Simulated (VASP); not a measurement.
# EuN in VASP: further runs

EuN is run at these levels: PBEsol; tasks: single point.

Everything below comes from runs of VASP 6.6.1. Logs are shortened: lines on timing, memory, paths and dates and some standing lists are left out, and cuts for length are marked.

### 1 The cell of the first run

The structure is orthorhombic, space group Imm2 (No. 44). The conventional cell has a = 3.695 Å, b = 3.807 Å, c = 5.305 Å, α = 90.00°, β = 90.00°, γ = 90.00°. Eu (site symmetry mm2) has 4 N at 2.27 to 2.32 Å within 3.0 Å. N (site symmetry mm2) has 4 Eu at 2.27 to 2.32 Å within 3.0 Å.

### 2 Single point, PBEsol, collinear spin, ferromagnetic start

INCAR

```
  PREC = Accurate
  ENCUT = 520
  EDIFF = 1E-7
  ISMEAR = 0
  SIGMA = 0.05
  LREAL = False
  LASPH = True
  NELM = 150
  ALGO = Normal
  ISIF = 2
  LWAVE = False
  LCHARG = True
  ISPIN = 2
  MAGMOM = 6.64 0
  LORBIT = 11
  LMAXMIX = 6
  GGA = PS
  LELF = True
  LVHAR = True
  NBANDS = 22
```

KPOINTS

```
regular mesh
0
Gamma
  10 10 10
```

POSCAR

```
EuN
1.0
    0.0000000000      2.6921903116      2.6921903116
    2.6524042479      0.0397860637      2.6524042479
    2.6524042479      2.6524042479      0.0397860637
Eu N
1 1
Direct
    0.0000000000      0.0000000000      0.0000000000
    0.2500000000      0.2500000000      0.2500000000
```

Potentials or basis: VASP PAW PBE potentials, release 64 (Eu, N).

The run is started by

```console
$ cat potpaw_PBE.64/Eu/POTCAR potpaw_PBE.64/N/POTCAR > POTCAR
$ mpirun -np 1 vasp_std > vasp.out
```

OUTCAR:

```text
PREC = Accurate
   ENCUT = 520
   EDIFF = 1E-7
   ISMEAR = 0
   LREAL = False
   LASPH = True
   NELM = 150
   ISIF = 2
   ISPIN = 2
   LORBIT = 11
   GGA = PS

 ion  position               nearest neighbor table
   1  0.000  0.000  0.000-   2 2.27   2 2.27   2 2.32   2 2.32
   2  0.250  0.250  0.250-   1 2.27   1 2.27   1 2.32   1 2.32

  LATTYP: Found a body centered orthorhombic cell.
 ALAT       =     3.6948000694
 B/A-ratio  =     1.0304568528
 C/A-ratio  =     1.4357498095

  Lattice vectors:

 A1 = (  -2.6524042479,   2.6524042479,   0.0397860637)
 A2 = (  -2.6524042479,  -2.6524042479,  -0.0397860637)
 A3 = (   2.6524042479,   0.0397860637,   2.6524042479)

Analysis of symmetry for initial positions (statically):
=====================================================================
 Subroutine PRICEL returns:
 Original cell was already a primitive cell.

 Routine SETGRP: Setting up the symmetry group for a
 body centered orthorhombic supercell.

 Subroutine GETGRP returns: Found  4 space group operations
 (whereof  4 operations were pure point group operations)
 out of a pool of  8 trial point group operations.

The static configuration has the point symmetry C_2v.

Analysis of symmetry for dynamics (positions and initial velocities):
=====================================================================
 Subroutine PRICEL returns:
 Original cell was already a primitive cell.

 Routine SETGRP: Setting up the symmetry group for a
 body centered orthorhombic supercell.

 Subroutine GETGRP returns: Found  4 space group operations
 (whereof  4 operations were pure point group operations)
 out of a pool of  8 trial point group operations.

The dynamic configuration has the point symmetry C_2v.

Analysis of structural, dynamic, and magnetic symmetry:
=====================================================================
 Subroutine PRICEL returns:
 Original cell was already a primitive cell.

 Routine SETGRP: Setting up the symmetry group for a
 body centered orthorhombic supercell.

 Subroutine GETGRP returns: Found  4 space group operations
 (whereof  4 operations were pure point group operations)
 out of a pool of  8 trial point group operations.

The overall configuration has the point symmetry C_2v.

 Subroutine INISYM returns: Found  4 space group operations
 (whereof  4 operations are pure point group operations),
 and found     1 'primitive' translations

----------------------------------------------------------------------------------------

                                     Primitive cell

  volume of cell :      37.3122

  direct lattice vectors                    reciprocal lattice vectors
     0.000000000  2.692190312  2.692190312    -0.188508219  0.185722383  0.185722383
     2.652404248  0.039786064  2.652404248     0.188508219 -0.191378902  0.191378902
     2.652404248  2.652404248  0.039786064     0.188508219  0.191378902 -0.191378902

  length of vectors
     3.807332051  3.751277052  3.751277052     0.323297008  0.329828921  0.329828921

  position of ions in fractional coordinates (direct lattice)
     0.000000000  0.000000000  0.000000000
     0.250000000  0.250000000  0.250000000

  ion indices of the primitive-cell ions
   primitive index   ion index
                 1           1
                 2           2

----------------------------------------------------------------------------------------

 KPOINTS: regular mesh

Automatic generation of k-mesh.
 Grid dimensions read from file:
 generate k-points for:   10   10   10

 Generating k-lattice:

  Cartesian coordinates                     Fractional coordinates (reciprocal lattice)
    -0.018850822  0.018572238  0.018572238     0.100000000  0.000000000  0.000000000
     0.018850822 -0.019137890  0.019137890     0.000000000  0.100000000  0.000000000
     0.018850822  0.019137890 -0.019137890     0.000000000  0.000000000  0.100000000

  Length of vectors
     0.032329701  0.032982892  0.032982892

  Shift w.r.t. Gamma in fractional coordinates (k-lattice)
     0.000000000  0.000000000  0.000000000

 Subroutine IBZKPT returns following result:
 ===========================================

 Found    171 irreducible k-points:

 Following reciprocal coordinates:
            Coordinates               Weight
  0.000000  0.000000  0.000000      1.000000
  0.100000 -0.000000  0.000000      4.000000
  0.200000 -0.000000  0.000000      4.000000
  0.300000 -0.000000  0.000000      4.000000
  0.400000 -0.000000 -0.000000      4.000000
  0.500000 -0.000000  0.000000      2.000000
[... 16 lines left out ...]
 -0.400000  0.200000 -0.000000      8.000000
 -0.300000  0.200000 -0.000000      8.000000
 [... further k-points ...]
   k-points           NKPTS =    171   k-points in BZ     NKDIM =    171   number of bands    NBANDS=     22
   number of dos      NEDOS =    301   number of ions     NIONS =      2
   total plane-waves  NPLWV =  21952
   dimension x,y,z NGX =    28 NGY =   28 NGZ =   28
   dimension x,y,z NGXF=    56 NGYF=   56 NGZF=   56
   ions per type =               1   1
   NGX,Y,Z   is equivalent  to a cutoff of  12.23, 12.41, 12.41 a.u.
   NGXF,Y,Z  is equivalent  to a cutoff of  24.45, 24.82, 24.82 a.u.
 SYSTEM =  unknown system
   PREC   = accura    normal or accurate (medium, high low for compatibility)
   ISTART =      0    job   : 0-new  1-cont  2-samecut
   ICHARG =      2    charge: 1-file 2-atom 10-const
   ISPIN  =      2    spin polarized calculation?
   LNONCOLLINEAR =      F non collinear calculations
   LSORBIT =      F    spin-orbit coupling
   LASPH  =      T    aspherical Exc in radial PAW
   ENCUT  =  520.0 eV  38.22 Ry    6.18 a.u.   7.08  6.97  6.97*2*pi/ulx,y,z
   NELM   =    150;   NELMIN=  2; NELMDL= -5     # of ELM steps
   EDIFF  = 0.1E-06   stopping-criterion for ELM
   LREAL  =      F    real-space projection
   EDIFFG = 0.1E-05   stopping-criterion for IOM
   NSW    =      0    number of steps for IOM
   IBRION =     -1    ionic relax: 0-MD 1-quasi-New 2-CG
   NFREE  =      0    steps in history (QN), initial steepest desc. (CG)
   ISIF   =      2    stress and relaxation
   ISYM   =      2    0-nonsym 1-usesym 2-fastsym
   POTIM  = 0.5000    time-step for ionic-motion
   TEBEG  =    0.0;   TEEND  =   0.0 temperature during run
   PSTRESS=    0.0 pullay stress
   NELECT =      22.0000    total number of electrons
   NUPDOWN=      -1.0000    fix difference up-down
   EMIN   =  10.00;   EMAX   =-10.00  energy-range for DOS
   EFERMI =   0.00;   METHOD = LEGACY
   ISMEAR =     0;   SIGMA  =   0.05  broadening in eV -4-tet -1-fermi 0-gaus
   EFERMI_NEDOS =   21; number of points for ismear=-14 and -15
   IALGO  =     38    algorithm
   IMIX   =      4    mixing-type and parameters
     AMIX     =   0.40;   BMIX     =  1.00
     AMIX_MAG =   1.60;   BMIX_MAG =  1.00
  volume/ion in A,a.u.               =      18.66       125.90
  Fermi-wavevector in a.u.,A,eV,Ry     =   1.372773  2.594164 25.640240  1.884504
  Thomas-Fermi vector in A             =   2.498349
   LORBIT       =     11    0 simple, 1 ext, 2 COOP (PROOUT), +10 PAW based schemes
   GGA     = PS    functional components
   LHFCALC =     F    Hartree Fock is set to
   AEXX    =    0.0000 exact exchange contribution
   IVDW    =     0    specifies the selected vdW correction
   LEPSILON=     F    determine dielectric tensor
   LRPA    =     F    only Hartree local field effects (RPA)
 spin polarized calculation
 Gauss-broadening in eV      SIGMA  =   0.05
  energy-cutoff  :      520.00
  volume of cell :       37.31
 maximum number of plane-waves:      1016
   NGX = 15   NGY = 13   NGZ = 13

 number of electron      22.0000000 magnetization       5.9997176

 Free energy of the ion-electron system (eV)
  ---------------------------------------------------
  ext. energy  EPLUGINS =         0.00000000
  ---------------------------------------------------
  free energy    TOTEN  =       -22.09016084 eV

  energy without entropy =      -22.08529861  energy(sigma->0) =      -22.08772973

 E-fermi :   2.2907     XC(G=0): -10.5513

 val. band max:        2.2893435246   @ k =   0.2000   0.3000   0.0000
 cond. band min:       2.2931226526   @ k =  -0.1000  -0.3000   0.1000
 fundamental gap:      0.0037791280
 Fermi energy:         2.2907284254

 spin component 1

 k-point     1 :       0.0000    0.0000    0.0000
  band No.  band energies     occupation
      1     -38.2099      1.00000
      2     -16.5249      1.00000
      3     -16.5210      1.00000
      4     -16.5202      1.00000
      5      -9.9198      1.00000
      6      -0.0545      1.00000
[... 14 lines left out ...]
     21      11.0326      0.00000
     22      16.3837      0.00000
[... 552 lines left out ...]
  band No.  band energies     occupation
      1     -38.1455      1.00000
      2     -17.3560      1.00000
      3     -16.8633      1.00000
      4     -16.6345      1.00000
      5      -8.8651      1.00000
      6       0.1687      1.00000
[... 14 lines left out ...]
     21      11.7483      0.00000
     22      13.4029      0.00000

 [... further k-points ...]

 spin component 2

 k-point     1 :       0.0000    0.0000    0.0000
  band No.  band energies     occupation
      1     -35.4377      1.00000
      2     -14.4877      1.00000
      3     -14.4833      1.00000
      4     -14.4777      1.00000
      5     -10.3081      1.00000
      6      -0.1060      1.00000
[... 14 lines left out ...]
     21      11.7705      0.00000
     22      17.0135      0.00000
[... 552 lines left out ...]
  band No.  band energies     occupation
      1     -35.3523      1.00000
      2     -15.7148      1.00000
      3     -14.9253      1.00000
      4     -14.6273      1.00000
      5      -8.9609      1.00000
      6       0.2887      1.00000
[... 14 lines left out ...]
     21      12.5979      0.00000
     22      14.2705      0.00000

 [... further k-points ...]

------------------------ aborting loop because EDIFF is reached ----------------------------------------

  FORCE on cell =-STRESS in cart. coord.  units (eV):
  Direction    XX          YY          ZZ          XY          YZ          ZX
  --------------------------------------------------------------------------------------
  -------------------------------------------------------------------------------------
  Total        0.0870879      0.0922036      0.0922036      0.0000000     -0.4366403      0.0000000
  in kB        3.7395282      3.9591971      3.9591971      0.0000000    -18.7492089      0.0000000
  external PRESSURE =       3.8859741 kB  Pullay stress =       0.0000000 kB

 VOLUME and BASIS-vectors are now :
 -----------------------------------------------------------------------------
  energy-cutoff  :      520.00
  volume of cell :       37.31
      direct lattice vectors                 reciprocal lattice vectors
     0.000000000  2.692190312  2.692190312    -0.188508219  0.185722383  0.185722383
     2.652404248  0.039786064  2.652404248     0.188508219 -0.191378902  0.191378902
     2.652404248  2.652404248  0.039786064     0.188508219  0.191378902 -0.191378902

 POSITION                                       TOTAL-FORCE (eV/Angst)
 -----------------------------------------------------------------------------------
      0.00000      0.00000      0.00000         0.192437     -0.000000     -0.000000
      1.32620      1.34610      1.34610        -0.192437      0.000000      0.000000
 -----------------------------------------------------------------------------------
    total drift:                                0.000025     -0.000000      0.000000

  FREE ENERGIE OF THE ION-ELECTRON SYSTEM (eV)
  ---------------------------------------------------
  free  energy   TOTEN  =       -22.0901608448 eV

  energy  without entropy=      -22.0852986088  energy(sigma->0) =      -22.08772973

 total charge

# of ion       s       p       d       f       tot
--------------------------------------------------
    1        2.062   5.707   0.683   6.292  14.744
    2        1.271   2.370   0.000   0.000   3.641
--------------------------------------------------
tot          3.333   8.078   0.683   6.292  18.385

 magnetization (x)

# of ion       s       p       d       f       tot
--------------------------------------------------
    1       -0.004  -0.100   0.086   6.140   6.123
    2       -0.014  -0.297   0.000   0.000  -0.311
--------------------------------------------------
tot         -0.018  -0.397   0.086   6.140   5.812
```

It took 8.9 min on 1 thread of Intel Xeon Platinum 8259CL at 2.50GHz (Skylake/Cascade Lake), shared host; peak memory 0.37 GiB.

What came out:

* Free energy: -22.0902 eV
* Pressure: 0.4 GPa
* Largest force: 0.192 eV/Å
* Band gap on the k mesh: zero (filled and empty bands overlap)
* Net moment: 6.00 μB per cell
* Site moments: Eu +6.12; N -0.31 μB
* Valence electrons inside the program's atomic spheres: Eu 14.74; N 3.64

Forces in eV/Å, atoms in the order of the input:
```
Eu   0.192  0.000  0.000
N   -0.192  0.000  0.000
```

Stress tensor (GPa, compression positive):
```
 0.37  0.00  0.00
 0.00  0.40 -1.87
 0.00 -1.87  0.40
```

Levels at points of the mesh, in eV from the Fermi level:
Spin up:
```
           k point  band 12  band 13  band 14  band 15  band 16  band 17
(0.00, 0.00, 0.00)    -0.31    -0.31    -0.31    -0.29     2.07     5.24
(0.50, 0.00, 0.00)    -0.39    -0.31    -0.20    -0.18     4.12     5.51
(0.00, 0.50, 0.00)    -0.40    -0.30    -0.22    -0.19     3.98     5.52
(0.50, 0.50, 0.00)    -0.42    -0.42     0.47     0.47     2.04     4.87
(0.00, 0.50, 0.50)    -0.42    -0.42     0.47     0.48     2.03     4.87
```
Spin down:
```csv
k point,band 6,band 7,band 8,band 9,band 10,band 11
"(0.00, 0.00, 0.00)",-2.40,-2.35,-2.29,1.44,3.97,3.99
"(0.50, 0.00, 0.00)",-1.82,-1.73,-1.62,3.15,3.80,3.86
"(0.00, 0.50, 0.00)",-1.81,-1.73,-1.46,3.16,3.76,3.83
"(0.50, 0.50, 0.00)",-3.18,-0.57,-0.57,2.78,3.60,3.88
"(0.00, 0.50, 0.50)",-3.18,-0.58,-0.56,2.77,3.60,3.88
```

Caveat: the PAW data sets were made with another functional, which shifts forces and pressure a little; spin-orbit coupling is left out, which moves the levels of the heavy elements; a cell with one magnetic atom can't hold antiferromagnetic order, which such compounds often take; semilocal functionals describe open f shells poorly, which spoils levels, moments and volumes.

[end of part 1 of 2]
